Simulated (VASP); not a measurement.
These are r2SCAN meta-GGA with spin-orbit coupling, VASP's PBE PAW potentials (set 64) (plane waves; VASP 6.6.1) values and carry that method's errors.

The input files of a VASP run:

**KPOINTS**
```
Automatic
0
G
 6 6 4
0 0 0
```

KPOINTS_OPT:
```
k-points along high-symmetry lines
5
Line-mode
Reciprocal
  0.000000   0.000000   0.000000 ! GAMMA
  0.500000   0.000000   0.000000 ! M

  0.500000   0.000000   0.000000 ! M
  0.333333   0.333333   0.000000 ! K

  0.333333   0.333333   0.000000 ! K
  0.000000   0.000000   0.000000 ! GAMMA

  0.000000   0.000000   0.000000 ! GAMMA
  0.000000   0.000000   0.500000 ! A

  0.000000   0.000000   0.500000 ! A
  0.500000   0.000000   0.500000 ! L

  0.500000   0.000000   0.500000 ! L
  0.333333   0.333333   0.500000 ! H

  0.333333   0.333333   0.500000 ! H
  0.000000   0.000000   0.500000 ! A

  0.500000   0.000000   0.500000 ! L
  0.500000   0.000000   0.000000 ! M

  0.333333   0.333333   0.500000 ! H
  0.333333   0.333333   0.000000 ! K
```

### POSCAR
```
HfS2
6.0984610
  0.2984583406  -0.5169449742   0.0000000000
  0.2984583406   0.5169449742   0.0000000000
  0.0000000000   0.0000000000   1.0000000658
Hf S
1 2
Cartesian
  0.0000000000   0.0000000000   0.0000000000
  0.2984583406   0.1723153360   0.2342809563
  0.2984583406  -0.1723153360   0.7657191095
```

### INCAR
```
! general
SYSTEM      =  HfS2
PREC        =  Accurate
ENCUT       =  400   ! plane-wave cut-off (eV)
LREAL       =  F   ! projection in real space or not
LASPH       =  T

! electronic loop
EDIFF       =  1E-6   ! SCF stop (eV)
NELM        =  100   ! most electronic steps
ALGO        =  Normal
LMAXMIX     =  6   ! l cut-off of mixed one-centre charges
LMIXTAU     =  T

! smearing
ISMEAR      =  0
SIGMA       =  0.05   ! width (eV)

! functional
METAGGA     =  R2SCAN
GGA_COMPAT  =  F

! spin
MAGMOM      =  9*0
LSORBIT     =  T

! output
LWAVE       =  F
LCHARG      =  F
```

POTCAR, in this order: Hf_pv S (PBE.64 set). Program: vasp_ncl.

Output

File OSZICAR:
```
       N       E                     dE             d eps       ncg     rms          rms(c)
DAV:   1     0.550628974630E+02    0.55063E+02   -0.95937E+03  1480   0.109E+03
DAV:   2    -0.659439305165E+02   -0.12101E+03   -0.11681E+03  1838   0.273E+02
DAV:   3    -0.736050330288E+02   -0.76611E+01   -0.75889E+01  1784   0.593E+01
DAV:   4    -0.737674877646E+02   -0.16245E+00   -0.16221E+00  1906   0.996E+00
DAV:   5    -0.737705498459E+02   -0.30621E-02   -0.30614E-02  1840   0.132E+00    0.601E+01
DAV:   6    -0.676448422232E+02    0.61257E+01   -0.47977E+00  1624   0.144E+01    0.396E+01
DAV:   7    -0.656558307835E+02    0.19890E+01   -0.18790E+00  1722   0.108E+01    0.157E+01
DAV:   8    -0.670368563067E+02   -0.13810E+01   -0.11632E+00  1676   0.729E+00    0.498E+00
DAV:   9    -0.674485108130E+02   -0.41165E+00   -0.32973E-01  1656   0.493E+00    0.189E+00
DAV:  10    -0.672581057412E+02    0.19041E+00   -0.25091E-01  1572   0.387E+00    0.170E+00
DAV:  11    -0.672477075793E+02    0.10398E-01   -0.97562E-03  1830   0.856E-01    0.401E-01
DAV:  12    -0.672519829962E+02   -0.42754E-02   -0.19166E-03  1752   0.368E-01    0.166E-01
DAV:  13    -0.672568400706E+02   -0.48571E-02   -0.23789E-03  1656   0.454E-01    0.819E-02
DAV:  14    -0.672566251237E+02    0.21495E-03   -0.47295E-04  1748   0.204E-01    0.413E-02
DAV:  15    -0.672568577629E+02   -0.23264E-03   -0.33974E-04  1638   0.188E-01    0.832E-03
DAV:  16    -0.672569589479E+02   -0.10119E-03   -0.73483E-05  1650   0.936E-02    0.555E-03
DAV:  17    -0.672569672395E+02   -0.82916E-05   -0.28998E-06  1792   0.155E-02    0.516E-03
DAV:  18    -0.672569663849E+02    0.85455E-06   -0.31560E-07  1104   0.529E-03
   1 F= -.67256966E+02 E0= -.67256966E+02  d E =-.552967E-23  mag=    -0.0000    -0.0000    -0.0000
       N       E                     dE             ncg
       N       E                     dE             ncg
```

**OUTCAR**
```
------------------------ aborting loop because EDIFF is reached ----------------------------------------
  FORCE on cell =-STRESS in cart. coord.  units (eV):
  Direction    XX          YY          ZZ          XY          YZ          ZX
  --------------------------------------------------------------------------------------
  Total       -0.0070575     -0.0070575     -0.0057846      0.0000000     -0.0000000      0.0000000
  in kB       -0.1615633     -0.1615633     -0.1324225      0.0000000     -0.0000000      0.0000000
  external PRESSURE =      -0.1518497 kB  Pullay stress =       0.0000000 kB
  volume of cell :       69.99
      direct lattice vectors                 reciprocal lattice vectors
     1.820136550 -3.152568764  0.000000000     0.274704664 -0.158600823  0.000000000
     1.820136550  3.152568764  0.000000000     0.274704664  0.158600823  0.000000000
     0.000000000  0.000000000  6.098461401     0.000000000  0.000000000  0.163975786
 POSITION                                       TOTAL-FORCE (eV/Angst)
 -----------------------------------------------------------------------------------
      0.00000      0.00000      0.00000        -0.000000     -0.000000      0.000000
      1.82014      1.05086      1.42875         0.000000      0.000000     -0.003151
      1.82014     -1.05086      4.66971         0.000000     -0.000000      0.003151
 -----------------------------------------------------------------------------------
    total drift:                                0.000000     -0.000000     -0.000000
  FREE ENERGIE OF THE ION-ELECTRON SYSTEM (eV)
  ---------------------------------------------------
  free  energy   TOTEN  =       -67.2569663849 eV

  energy  without entropy=      -67.2569663849  energy(sigma->0) =      -67.25696638

 Ion:    1  E_soc:     -1.2366156

 Ion:    2  E_soc:     -0.0027896

 Ion:    3  E_soc:     -0.0027896
```
(Selected blocks of OUTCAR.)

### OUTCAR
```
 val. band max:        2.5509318857   @ k =   0.0000   0.0000   0.0000

 cond. band min:       4.0549619651   @ k =   0.5000   0.0000   0.5000


 Fermi energy:         2.8863942517

 k-point     1 :       0.0000    0.0000    0.0000
  band No.  band energies     occupation
      1     -34.0092      1.00000
      2     -34.0092      1.00000
      3     -27.0176      1.00000
      4     -27.0176      1.00000
      5     -26.9175      1.00000
      6     -26.9175      1.00000
      7     -10.9833      1.00000
      8     -10.9833      1.00000
      9      -9.2919      1.00000
     10      -9.2919      1.00000
     11      -2.0555      1.00000
     12      -2.0555      1.00000
     13      -0.3319      1.00000
     14      -0.3319      1.00000
     15      -0.3004      1.00000
     16      -0.3004      1.00000
     17       2.3536      1.00000
     18       2.3536      1.00000
     19       2.5009      1.00000
     20       2.5009      1.00000
     21       2.5509      1.00000
     22       2.5509      1.00000
     23       4.8488      0.00000
     24       4.8488      0.00000
     25       4.8929      0.00000
     26       4.8929      0.00000
     27       5.6784      0.00000
     28       5.6784      0.00000
     29       8.4976      0.00000
     30       8.6463      0.00000

 k-point     2 :       0.1667   -0.0000    0.0000
  band No.  band energies     occupation
      1     -34.0186      1.00000
      2     -34.0186      1.00000
      3     -27.0248      1.00000
      4     -27.0248      1.00000
      5     -26.9537      1.00000
      6     -26.9537      1.00000
      7     -10.6646      1.00000
      8     -10.6646      1.00000
      9      -9.3436      1.00000
     10      -9.3436      1.00000
     11      -1.6785      1.00000
     12      -1.6785      1.00000
     13      -0.6319      1.00000
     14      -0.6319      1.00000
     15      -0.1633      1.00000
     16      -0.1633      1.00000
     17       0.9374      1.00000
     18       0.9374      1.00000
...
```

The compound is HfS2 in the 1T layered structure. It was relaxed first.
